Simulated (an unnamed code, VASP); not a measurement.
**Ga3Sb3H8 (GaSb wire along [110], 6 atoms a period, H-terminated): VASP beside the unnamed code**

Aim: how closely do two programs agree when they are given the same cell, functional and k mesh? The cell is taken from a series of runs on this material, whose earlier steps may have relaxed, scaled, displaced or heated it; both programs get it as it stands.

Main program and level: unnamed code; plane waves, with VASP 6.6.1 beside it; PBE and r2SCAN.

**1. Set-up**

The cell holds 14 atoms: 3 Sb, 8 H and 3 Ga. Its edges and angles: a = 13.380 Å, b = 14.049 Å, c = 4.481 Å, α = 90.0°, β = 90.0°, γ = 90.0°. Vacuum lies along a and b. The structure's axis is c.

**2. VASP: single point, PBE**

A single point takes one fixed geometry, so differences don't come from the geometry; what else differs is listed under the comparison.

Lines of VASP's logs that name or quote its potential files are left out.

INCAR

```
SYSTEM = Ga3Sb3H8
PREC = Accurate
ENCUT = 400
EDIFF = 1E-06
NELM = 120
ISMEAR = -1
SIGMA = 0.05
LREAL = .FALSE.
ALGO = Normal
GGA = PE
NBANDS = 45
LORBIT = 11
LWAVE = .FALSE.
LCHARG = .FALSE.
ISIF = 2
LASPH = .TRUE.
GGA_COMPAT = .FALSE.
EFERMI = MIDGAP
KPAR = 4
```

POSCAR

```
Ga3Sb3H8
1.0
   13.3800000000      0.0000000000      0.0000000000
    0.0000000000     14.0490000000      0.0000000000
    0.0000000000      0.0000000000      4.4813124116
Sb H Ga
3 8 3
Direct
    0.4302331160      0.6615952760      0.0000000000
    0.6445462780      0.4999954140      0.5000000000
    0.4302331160      0.3383955520      0.0000000000
    0.5297965580      0.7385747610      0.0000000000
    0.3039157620      0.1946406110      0.5000000000
    0.2383022020      0.3822112950      0.5000000000
    0.3039157620      0.8053502170      0.5000000000
    0.2383022020      0.6177795330      0.5000000000
    0.7292469880      0.4086981200      0.5000000000
    0.7292469880      0.5912927080      0.5000000000
    0.5297965580      0.2614160670      0.0000000000
    0.5308360110      0.4999954140      0.0000000000
    0.3217367310      0.3045351850      0.5000000000
    0.3217367310      0.6954556430      0.5000000000
```

KPOINTS

```
Automatic mesh
0
Gamma
1 1 18
0 0 0
```

PAW data sets: Sb, H and Ga_d (PBE family, release 64).

Run with:

```bash
mpirun -np 4 vasp_std
```

Numbers of over 12 decimals in the logs are rounded to 6 here.

Output:

```text
[banner, memory and clock lines left out]
running    4 mpi-ranks, on    1 nodes
 distrk:  each k-point on    1 cores,    4 groups
 distr:  one band on    1 cores,    1 groups

 POSCAR found type information on POSCAR SbH Ga
 POSCAR found :  3 types and      14 ions
 LDA part: xc-table for (Slater+PW92), standard interpolation
 POSCAR, INCAR and KPOINTS ok, starting setup
 FFT: planning ... GRIDC
 FFT: planning ... GRID_SOFT
 FFT: planning ... GRID
 WAVECAR not read
 entering main loop
       N       E                     dE             d eps       ncg     rms          rms(c)
DAV:   1     0.311606177301E+03    0.31161E+03   -0.20869E+04  1068   0.886E+02
DAV:   2    -0.151056589068E+02   -0.32671E+03   -0.31691E+03  1224   0.218E+02
DAV:   3    -0.470996910519E+02   -0.31994E+02   -0.31810E+02  1081   0.762E+01
DAV:   4    -0.484222973823E+02   -0.13226E+01   -0.13209E+01  1304   0.182E+01
DAV:   5    -0.484401733003E+02   -0.17876E-01   -0.17874E-01  1323   0.215E+00    0.102E+01
DAV:   6    -0.465167910865E+02    0.19234E+01   -0.97176E-01  1315   0.864E+00    0.598E+00
DAV:   7    -0.458286876765E+02    0.68810E+00   -0.31539E+00  1120   0.721E+00    0.125E+00
DAV:   8    -0.458414090027E+02   -0.12721E-01   -0.66388E-01  1099   0.496E+00    0.592E-01
DAV:   9    -0.458345662482E+02    0.68428E-02   -0.57433E-02  1256   0.142E+00    0.390E-01
DAV:  10    -0.458299825171E+02    0.45837E-02   -0.11868E-02  1227   0.469E-01    0.185E-01
DAV:  11    -0.458276164750E+02    0.23660E-02   -0.45369E-03  1078   0.351E-01    0.111E-01
DAV:  12    -0.458282467066E+02   -0.63023E-03   -0.16093E-03  1188   0.201E-01    0.675E-02
DAV:  13    -0.458293810587E+02   -0.11344E-02   -0.71231E-04  1048   0.924E-02    0.472E-02
DAV:  14    -0.458295197816E+02   -0.13872E-03   -0.13013E-04  1222   0.540E-02    0.304E-02
DAV:  15    -0.458303668070E+02   -0.84703E-03   -0.24974E-04  1001   0.532E-02    0.196E-02
DAV:  16    -0.458305156387E+02   -0.14883E-03   -0.21077E-05  1168   0.222E-02    0.171E-02
DAV:  17    -0.458309276987E+02   -0.41206E-03   -0.41697E-05   924   0.209E-02    0.106E-02
DAV:  18    -0.458310488304E+02   -0.12113E-03   -0.10996E-05  1006   0.123E-02    0.104E-02
DAV:  19    -0.458311859725E+02   -0.13714E-03   -0.16927E-05   962   0.109E-02    0.507E-03
DAV:  20    -0.458311972412E+02   -0.11269E-04   -0.15773E-06  1016   0.549E-03    0.236E-03
DAV:  21    -0.458312052907E+02   -0.80496E-05   -0.72455E-07   757   0.271E-03    0.396E-04
DAV:  22    -0.458312071947E+02   -0.19040E-05   -0.16633E-07   864   0.198E-03    0.343E-04
DAV:  23    -0.458312086371E+02   -0.14423E-05   -0.14262E-07   728   0.123E-03    0.266E-04
DAV:  24    -0.458312088094E+02   -0.17237E-06   -0.26522E-08   800   0.704E-04
   1 F= -.45831209E+02 E0= -.45831209E+02  d E =-.511285E-08
```

From OUTCAR (step 2):

```text
ion  position               nearest neighbor table
   1  0.430  0.662  0.000-   4 1.72  12 2.64  14 2.71  14 2.71
   2  0.645  0.500  0.500-   9 1.71  10 1.71  12 2.71  12 2.71
   3  0.430  0.338  0.000-  11 1.72  12 2.64  13 2.71  13 2.71
   4  0.530  0.739  0.000-   1 1.72
   5  0.304  0.195  0.500-  13 1.56
   6  0.238  0.382  0.500-  13 1.56
   7  0.304  0.805  0.500-  14 1.56
   8  0.238  0.618  0.500-  14 1.56
   9  0.729  0.409  0.500-   2 1.71
  10  0.729  0.591  0.500-   2 1.71
  11  0.530  0.261  0.000-   3 1.72
  12  0.531  0.500  0.000-   3 2.64   1 2.64   2 2.71   2 2.71
  13  0.322  0.305  0.500-   6 1.56   5 1.56   3 2.71   3 2.71
  14  0.322  0.695  0.500-   8 1.56   7 1.56   1 2.71   1 2.71

  LATTYP: Found a simple orthorhombic cell.
 ALAT       =     4.4813124116
 B/A-ratio  =     2.9857324755
 C/A-ratio  =     3.1350190992

 Subroutine GETGRP returns: Found  4 space group operations
 (whereof  2 operations were pure point group operations)

The static configuration has the point symmetry C_1h.
 The point group associated with its full space group is C_2v.

 Found     10 irreducible k-points:

   k-points           NKPTS =     10   k-points in BZ     NKDIM =     10   number of bands    NBANDS=     45

   dimension x,y,z NGX =    90 NGY =   96 NGZ =   30
   dimension x,y,z NGXF=   180 NGYF=  192 NGZF=   60

   ENCUT  =  400.0 eV  29.40 Ry    5.42 a.u.  21.82 22.91  7.31*2*pi/ulx,y,z

   NELECT =      62.0000    total number of electrons

 k-points in reciprocal lattice and weights: Automatic mesh
   0.00000000  0.00000000  0.00000000       0.056
   0.00000000  0.00000000  0.05555556       0.111
   0.00000000  0.00000000  0.11111111       0.111
   0.00000000  0.00000000  0.16666667       0.111
   0.00000000  0.00000000  0.22222222       0.111
   0.00000000  0.00000000  0.27777778       0.111
   0.00000000  0.00000000  0.33333333       0.111
   0.00000000  0.00000000  0.38888889       0.111
   0.00000000  0.00000000  0.44444444       0.111
   0.00000000  0.00000000  0.50000000       0.056

 average (electrostatic) potential at core
       1 -94.9134       2 -95.7610       3 -94.9134       4 -39.6842       5 -38.1938
       6 -38.1667       7 -38.1938       8 -38.1667       9 -40.3828      10 -40.3828
      11 -39.6842      12 -73.2905      13 -72.2545      14 -72.2545

 E-fermi :  -2.4261

 k-point     1 :       0.0000    0.0000    0.0000
  band No.  band energies     occupation
    ...
     27      -4.5716      2.00000
     28      -4.4776      2.00000
     29      -4.1090      2.00000
     30      -3.4599      2.00000
     31      -3.3188      2.00000
     32      -1.5442      0.00000
     33      -0.6925      0.00000
     34      -0.6686      0.00000
     35       0.1731      0.00000
     36       0.2982      0.00000
    ...

 k-point     2 :       0.0000    0.0000    0.0556
  band No.  band energies     occupation
    ...
     27      -4.8244      2.00000
     28      -4.3613      2.00000
     29      -4.1393      2.00000
     30      -3.5483      2.00000
     31      -3.4188      2.00000
     32      -1.3948      0.00000
     33      -0.5577      0.00000
     34      -0.5076      0.00000
     35       0.1707      0.00000
     36       0.3221      0.00000
    ...

 k-point     3 :       0.0000    0.0000    0.1111
  band No.  band energies     occupation
    ...
     27      -4.9906      2.00000
     28      -4.3555      2.00000
     29      -4.2409      2.00000
     30      -3.7298      2.00000
     31      -3.6287      2.00000
     32      -1.0290      0.00000
     33      -0.2936      0.00000
     34      -0.1255      0.00000
     35       0.1518      0.00000
     36       0.4498      0.00000
    ...

  Total       -0.3218595     -0.2293808     -0.5115990      0.0000000      0.0000000      0.0000000
  in kB       -0.6121674     -0.4362756     -0.9730464      0.0000000      0.0000000      0.0000000
  external PRESSURE =      -0.6738298 kB  Pullay stress =       0.0000000 kB

  energy-cutoff  :      400.00
  volume of cell :      842.38
      direct lattice vectors                 reciprocal lattice vectors
    13.380000000  0.000000000  0.000000000     0.074738416  0.000000000  0.000000000
     0.000000000 14.049000000  0.000000000     0.000000000  0.071179443  0.000000000
     0.000000000  0.000000000  4.481312412     0.000000000  0.000000000  0.223148914

 POSITION                                       TOTAL-FORCE (eV/Angst)
 -----------------------------------------------------------------------------------
      5.75652      9.29475      0.00000        -0.082946     -0.056791      0.000000
      8.62403      7.02444      2.24066        -0.149121      0.000000      0.000000
      5.75652      4.75412      0.00000        -0.082946      0.056791      0.000000
      7.08868     10.37624      0.00000         0.066589      0.058266      0.000000
      4.06639      2.73451      2.24066        -0.002552      0.015248      0.000000
      3.18848      5.36969      2.24066         0.021853     -0.013243      0.000000
      4.06639     11.31437      2.24066        -0.002552     -0.015248      0.000000
      3.18848      8.67918      2.24066         0.021853      0.013243      0.000000
      9.75732      5.74180      2.24066         0.078783     -0.068515      0.000000
      9.75732      8.30707      2.24066         0.078783      0.068515      0.000000
      7.08868      3.67263      0.00000         0.066589     -0.058266      0.000000
      7.10259      7.02444      0.00000         0.010625      0.000000      0.000000
      4.30484      4.27841      2.24066        -0.012479     -0.017638      0.000000
      4.30484      9.77046      2.24066        -0.012479      0.017638      0.000000
 -----------------------------------------------------------------------------------
    total drift:                               -0.002642      0.000002     -0.000012

  FREE ENERGIE OF THE ION-ELECTRON SYSTEM (eV)
  ---------------------------------------------------
  free  energy   TOTEN  =       -45.8312088094 eV

  energy  without entropy=      -45.8312088043  energy(sigma->0) =      -45.83120881

 total charge
# of ion       s       p       d       tot
------------------------------------------
    1        1.116   1.352   0.033   2.501
    2        1.112   1.356   0.046   2.513
    3        1.116   1.352   0.033   2.501
    4        0.517   0.010   0.000   0.527
    5        0.532   0.009   0.000   0.542
    6        0.534   0.009   0.000   0.543
    7        0.532   0.009   0.000   0.542
    8        0.534   0.009   0.000   0.543
    9        0.516   0.010   0.000   0.526
   10        0.516   0.010   0.000   0.526
   11        0.517   0.010   0.000   0.527
   12        0.906   0.752   9.957  11.614
   13        0.889   0.882   9.977  11.747
   14        0.889   0.882   9.977  11.747
--------------------------------------------------
tot         10.223   6.654  30.023  46.899

[... 3 further parts left out ...]
```

**3. The unnamed code: single point, PBE**

The unnamed code runs on its PAW soft_1 files.

The same cell, functional, mesh and smearing now go to the unnamed code, which takes its cutoff from its data sets.

input.yaml

```yaml
crystal:
  lattice:
    - [13.38, 0.0, 0.0]
    - [0.0, 14.049, 0.0]
    - [0.0, 0.0, 4.4813124116]
  atoms:
    - { symbol: Sb, position: [0.430233116, 0.661595276, 0.0] }
    - { symbol: H, position: [0.529796558, 0.738574761, 0.0] }
    - { symbol: Ga, position: [0.530836011, 0.499995414, 0.0] }
    - { symbol: H, position: [0.303915762, 0.194640611, 0.5] }
    - { symbol: H, position: [0.238302202, 0.382211295, 0.5] }
    - { symbol: H, position: [0.303915762, 0.805350217, 0.5] }
    - { symbol: H, position: [0.238302202, 0.617779533, 0.5] }
    - { symbol: Ga, position: [0.321736731, 0.304535185, 0.5] }
    - { symbol: Ga, position: [0.321736731, 0.695455643, 0.5] }
    - { symbol: Sb, position: [0.644546278, 0.499995414, 0.5] }
    - { symbol: H, position: [0.729246988, 0.40869812, 0.5] }
    - { symbol: H, position: [0.729246988, 0.591292708, 0.5] }
    - { symbol: Sb, position: [0.430233116, 0.338395552, 0.0] }
    - { symbol: H, position: [0.529796558, 0.261416067, 0.0] }
kpoints:
  mp_grid: { grid: [1, 1, 18] }
  band_path: { path: ["Γ", Z], npoints: 90 }
scf:
  occupations: { method: fermi_dirac, width: 0.05 }
hamiltonian:
  xc: pbe
  pseudopotentials: { kind: paw, paw: { folder: soft_1 } }
output:
  dos: { e_range: [-5, 4] }
  write_potential: true
  write_density: true
  volumetric_format: npy
```

Run with:

```bash
dft run input.yaml --threads 4 --pin off --max-ram 16384MiB --backend cpu --events-out ev --progress --plain --runs-dir out
```

Output:

```text
Engine: dft, x86_64-unknown-linux-gnu
Pseudopotentials: kind: paw
Pseudopotential: Sb, paw, valence charge 15, recommended cutoff 420 eV (normal), soft_1/Sb.paw
Pseudopotential: H, paw, valence charge 1, recommended cutoff 420 eV (normal), soft_1/H.paw
Pseudopotential: Ga, paw, valence charge 13, recommended cutoff 420 eV (normal), soft_1/Ga.paw
Functional definition: PBE
  parameter kappa = 0.804
  parameter beta = 0.066725
  exchange = pbe_x(kappa = kappa, mu = beta*pi^2/3)
  correlation = pbe_c(beta = beta)
Crystal: 14 atoms, lattice volume = 842.377 Å³
Basis set: ecut = 420 eV, 16553 PW (Γ)
Bands: 60, of which v1, the nominal top of the filled ones, is band 46 counted from 1 (45 counted from 0)
Symmetry: 4 space group operations
Space group: Pmm2 (ITA 25), of the structure as read, at distance tolerance 9.4e-5 Å
k-points: 10 of 18
Non-local potential: Sb, projectors of the file, l = 0: 2, l = 1: 2, l = 2: 2, l = 3: 1
Non-local potential: H, projectors of the file, l = 0: 2, l = 1: 1
Non-local potential: Ga, projectors of the file, l = 0: 2, l = 1: 2, l = 2: 3, l = 3: 1
PAW form: soft (Blöchl's): semilocal exchange-correlation on the pseudo side does not see the compensation charge
PAW one-centre angular grid: Sb, 590 points (default); XC on 64 Gauss nodes
PAW one-centre angular grid: H, 110 points (default); XC on 64 Gauss nodes
PAW one-centre angular grid: Ga, 590 points (default); XC on 64 Gauss nodes
Initial density: superposition of atomic densities (neutral atoms: chi_scale 0, normalization atom)
Initial wavefunctions: pseudopotential atomic-orbital guess
Functional: x = pbe(κ = 0.804, μ = 0.219515), c = pbe(β = 0.066725)
SCF iter   1: F=—  HF=-30929.951237 eV  |F-HF|=—  |Δ(HF+E_count)|=         —  Δρ=3.05e-2  dr2=7.93e0  ethr=3.10e-3  ⟨swp⟩=8.2  Hψ=2782  notcnv=0  defer=5
preconditioner: auto → Resta (q_TF=auto, 1.886 Å⁻¹)  ε∞=1.6  [insulator: Δε(μ)=2.027 eV  Ē_g=13.359 eV  σ=0.050 eV  W_gap=1.00  n_scr=94 (ndim 8)  ℏωp=10.1 eV  f_vac=0.606  D(μ)=0.00/eV (n_scr^D=0)  ε∞_Penn≈1.6  vacuum switching on, ρ_ref=1.3e-2 e/Å³]
SCF iter   2: F=—  HF=-30927.843822 eV  |F-HF|=—  |Δ(HF+E_count)|=    2.11e0  Δρ=1.20e-2  dr2=1.38e0  ethr=3.10e-3  ⟨swp⟩=3.4  Hψ=965  notcnv=0  defer=75
SCF iter   3: F=—  HF=-30927.595605 eV  |F-HF|=—  |Δ(HF+E_count)|=   2.48e-1  Δρ=4.06e-3  dr2=4.76e-1  ethr=1.50e-3  ⟨swp⟩=3.7  Hψ=962  notcnv=0  defer=77
SCF iter   4: F=—  HF=-30927.489661 eV  |F-HF|=—  |Δ(HF+E_count)|=   1.06e-1  Δρ=1.26e-3  dr2=1.12e-2  ethr=5.17e-4  ⟨swp⟩=4.0  Hψ=1091  notcnv=0  defer=77
SCF iter   5: F=—  HF=-30927.491148 eV  |F-HF|=—  |Δ(HF+E_count)|=   1.49e-3  Δρ=5.76e-4  dr2=1.38e-3  ethr=1.22e-5  ⟨swp⟩=2.3  Hψ=1027  notcnv=0  defer=75
SCF iter   6: F=—  HF=-30927.491259 eV  |F-HF|=—  |Δ(HF+E_count)|=   1.12e-4  Δρ=1.77e-4  dr2=1.67e-4  ethr=1.50e-6  ⟨swp⟩=2.0  Hψ=833  notcnv=0  defer=75
SCF iter   7: F=—  HF=-30927.491365 eV  |F-HF|=—  |Δ(HF+E_count)|=   1.06e-4  Δρ=4.08e-5  dr2=1.90e-5  ethr=1.81e-7  ⟨swp⟩=2.0  Hψ=783  notcnv=0  defer=75
SCF iter   8: F=—  HF=-30927.491386 eV  |F-HF|=—  |Δ(HF+E_count)|=   2.08e-5  Δρ=1.34e-5  dr2=1.81e-6  ethr=2.07e-8  ⟨swp⟩=2.0  Hψ=838  notcnv=0  defer=75
SCF iter   9: F=—  HF=-30927.491387 eV  |F-HF|=—  |Δ(HF+E_count)|=   1.09e-6  Δρ=5.00e-6  dr2=2.68e-7  ethr=1.97e-9  ⟨swp⟩=2.0  Hψ=833  notcnv=0  defer=75
SCF iter  10: F=-30927.491388 eV  HF=-30927.491388 eV  |F-HF|=3.72e-9  |Δ(HF+E_count)|=   2.37e-7  Δρ=1.82e-6  dr2=4.66e-8  ethr=1.09e-10  ⟨swp⟩=16.4  Hψ=3200  notcnv=0
SCF 1 converged in 10 iterations: F = -30927.491388 eV  dr2 = 4.66e-8
  greatest PAW one-centre occupation: 0.995 electrons in one spin orbital (limit 2), on the Sb atom at site 9 (counted from 0), in its partial waves of l = 2
NSCF: frozen V_eff on 91 k-points
WARN: The output density's exchange-correlation potential varies sharply where the density is thin. Do not read a vacuum level from v_tot or v_xc, or from such a field of the output density. On a cell that repeats whose density bears no net charge and no dipole along the vacuum's axis use v_es (v_loc + v_h of the components); under efield.dipole_correction with no amplitude use v_es + v_field, which holds any externa [...]
SCF converged after 10 iterations
Free energy (F): -30927.491388 eV
Harris-Foulkes:  -30927.491388 eV  (|F-HF|=3.72e-9)
Internal energy: -30927.491388 eV  (E = F + TS)
E sigma→0 (E₀):  -30927.491388 eV
Fermi energy:    -1.806907 eV
--- Per-component energies (eV) ---
  E_band       = -1632.398705
  E_kinetic    = 924.008599
  E_local      = -30522.715194  (includes V_loc(G=0)·N_el)
  E_nonlocal   = 898.724680
  E_hartree    = 14948.903749
  E_xc         = -549.734730
  E_vxc        = -521.540951  (∫ρ·V_xc dr)
  E_paw        = -19616.294361  (= ΣΔE_a)
  E_vpaw       = -2308.690740  (= ΣTr[D̂ρ^β])
  E_aug_tail   = -0.007662  (compensation charges beyond the density's cutoff)
  E_ewald      = 2989.623533
  E_smearing   = -0.000000  (= −TS)
  E_closure    = -0.000000  (closes the sum)
  Σ components = -30927.491388   (vs F -30927.491388, Δ=0.00e0)
--- Band table (eV; the first three rows and the last of 10) ---
  k-point 0: bands = [... 42 lower, -3.8657, -3.4863, -2.8417, -2.7005, -0.9238, -0.0688, -0.0454, 0.8057, ... 10 higher]
  k-point 1: bands = [... 42 lower, -3.7457, -3.5168, -2.9293, -2.7998, -0.7744, 0.0660, 0.1159, 0.8030, ... 10 higher]
  k-point 2: bands = [... 42 lower, -3.7397, -3.6186, -3.1089, -3.0080, -0.4081, 0.3306, 0.4999, 0.7827, ... 10 higher]
  k-point 9: bands = [... 42 lower, -4.2150, -4.1012, -3.9704, -3.9432, -0.0414, 0.3467, 0.5359, 1.0255, ... 10 higher]
```

Wall time 46 s (4 threads of Intel Xeon Platinum 8375C at 2.90GHz (Ice Lake), shared host); peak memory 2.9 GiB.

The column dr2 measures how far the density is from self-consistency, as an energy; F and HF (Harris–Foulkes) agree once it is small.

**4. Side by side**

Known differences besides the potentials themselves: the data sets hold 92 valence electrons in the unnamed code (on its PAW soft_1 files) and 62 in VASP; the cutoff is 420 eV in the unnamed code and 400 eV in VASP. Total energies have different zeros and are not compared.

Both answers:

```csv
quantity,unnamed code,VASP,difference
gap on the k mesh (eV),1.777,1.775,+0.002
```

A gap on the mesh is an upper bound, since the band edges may lie between its points.

[end of part 1 of 2]

[Lines on the potential files, build, host, timing and source positions are cut from VASP's logs without a mark.]

[Logs are printed without paths, hosts, clocks, repeated set-up lines and the standing remarks that a program may print on its own settings, such as how far it seeks lower states.]

[Hosts, paths, dates, database ids (printed as entryN), source tags and the programs' standing remarks are cut or masked in the printed files.]

[VASP runs that did not converge can be left out without a line of their own.]
